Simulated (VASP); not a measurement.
All values below come from PBE GGA, VASP's PBE PAW potentials (set 64) (plane waves; VASP 6.6.1).

The input files of a VASP run:

INCAR:
```
! general
SYSTEM =BP
PREC   =Normal
ENCUT  =500
LREAL  =.FALSE.
LASPH  =.TRUE.
NBANDS =654

! electronic loop
EDIFF  =1E-8
NELM   =1
ALGO   =Exact

! smearing
ISMEAR =0
SIGMA  =0.01

! functional
GGA    =PE

! output
LWAVE  =.TRUE.
LCHARG =.FALSE.

! other
LOPTICS=.TRUE.
```

### KPOINTS
```
Automatic mesh
0
Gamma
6 6 6
0 0 0
```

### POSCAR
```
BP
1
    0.0000000000     2.3289870000     2.3289870000
    2.3289870000     0.0000000000     2.3289870000
    2.3289870000     2.3289870000     0.0000000000
B P
1 1
Direct
  0.0000000000   0.0000000000   0.0000000000
  0.2500000000   0.2500000000   0.2500000000
```

POTCAR, in this order: B_GW P_GW (PBE.64 set). Program: vasp_std. Read from the step before: WAVECAR.

What VASP printed:

**OSZICAR**
```
       N       E                     dE             d eps       ncg     rms          rms(c)
DIA:   1    -0.128448201216E+02   -0.12845E+02    0.00000E+00     0   0.000E+00
   1 F= -.12844820E+02 E0= -.12844820E+02  d E =0.000000E+00
 imaginary and real dielectric function
```

OUTCAR:
```


 plasma frequency squared (from intraband transitions) (eV^2)
  --------------------------------------------------------------------------------------
       0.000       0.000       0.000
       0.000       0.000       0.000
       0.000       0.000       0.000

 plasma frequency squared (from interband transitions, int dw w eps(2)(w)) (eV^2)
  --------------------------------------------------------------------------------------
     453.823       0.000       0.000      -0.000      -0.000       0.000
       0.000       0.000     453.823       0.000       0.000      -0.000
      -0.000      -0.000       0.000       0.000     453.823       0.000
```
(Selected blocks of OUTCAR.)

**OUTCAR**
```
 val. band max:        6.2571771098   @ k =   0.0000   0.0000   0.0000

 cond. band min:       7.7163267950   @ k =   0.3333   0.3333   0.0000



 k-point     1 :       0.0000    0.0000    0.0000
  band No.  band energies     occupation
      1      -8.5225      2.00000
      2       6.2572      2.00000
      3       6.2572      2.00000
      4       6.2572      2.00000
      5       9.5555      0.00000
      6       9.5555      0.00000
      7       9.5555      0.00000
      8      12.4701      0.00000
      9      17.2780      0.00000
     10      18.0701      0.00000
     11      18.0701      0.00000
     12      21.5361      0.00000
     13      21.5361      0.00000
     14      21.5361      0.00000
     15      27.0128      0.00000
     16      35.0572      0.00000
     17      35.0572      0.00000
     18      35.0572      0.00000
     19      41.1430      0.00000
     20      41.1430      0.00000
     21      41.1430      0.00000
     22      42.1690      0.00000
     23      42.1690      0.00000
     24      47.3380      0.00000
     25      47.3380      0.00000
     26      47.3380      0.00000
     27      57.8829      0.00000
     28      57.8829      0.00000
     29      57.8829      0.00000
     30      57.9306      0.00000
     31      59.1450      0.00000
     32      59.1450      0.00000
     33      59.6608      0.00000
     34      59.6608      0.00000
     35      59.6608      0.00000
     36      66.3920      0.00000
     37      66.3920      0.00000
     38      66.3920      0.00000
     39      67.4357      0.00000
     40      67.9028      0.00000
     41      67.9028      0.00000
     42      68.9841      0.00000
     43      68.9841      0.00000
     44      68.9841      0.00000
     45      69.0257      0.00000
     46      69.0257      0.00000
     47      69.0257      0.00000
     48      70.2004      0.00000
     49      70.2004      0.00000
     50      70.2004      0.00000
     51      75.2867      0.00000
     52      75.2867      0.00000
...
```

This step diagonalises the Hamiltonian once, at the density of the orbitals read from WAVECAR, to get many empty bands. It runs no self-consistency loop of its own, so its total energy is only as good as that density.

The compound is BP in the zinc blende structure. This cell is one point of a volume scan, at 1.08 of the reference volume.
